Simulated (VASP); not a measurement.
OSZICAR of a VASP run on C₃₂Si₃₁:

File OSZICAR:
```
       N       E                     dE             d eps       ncg     rms          rms(c)
DAV:   1    -0.448576796664E+03   -0.44858E+03   -0.14716E-05   816   0.112E-02    0.364E-03
RMM:   2    -0.448576796114E+03    0.54998E-06   -0.37556E-06   499   0.465E-03    0.197E-03
RMM:   3    -0.448576796064E+03    0.50677E-07   -0.16219E-06   490   0.237E-03    0.994E-04
RMM:   4    -0.448576796092E+03   -0.28587E-07   -0.37795E-07   435   0.119E-03
   1 F= -.44857680E+03 E0= -.44857634E+03  d E =-.917471E-03  mag=     2.0000
```

### Question
Which electronic solver shows in the log?

### Answer
It is blocked Davidson (ALGO = Normal, or the opening steps of other solvers) and then RMM-DIIS (ALGO = Fast or VeryFast). The INCAR had ALGO = Fast.

### Question
How was spin treated?

### Answer
Collinear spin (ISPIN = 2): the summary line carries one mag value, 2.00 μB in the cell.

### Question
Can the final energy be trusted as converged?

### Answer
Self-consistency was reached. It stopped with EDIFF = 1E-6, NELM = 100 (PBE GGA, plane waves, VASP's PBE PAW potentials (set 64)).  The cell is charged, with a uniform compensating background.  The supercell is sampled at Γ alone, which is coarse: total energies, pressure and levels can be off, energies of defects by several tenths of an eV.

The cell is a supercell with a defect, built from SiC (zinc blende): vac_Si, charge -2. The total moment is imposed (NUPDOWN), so this need not be the lowest spin state.
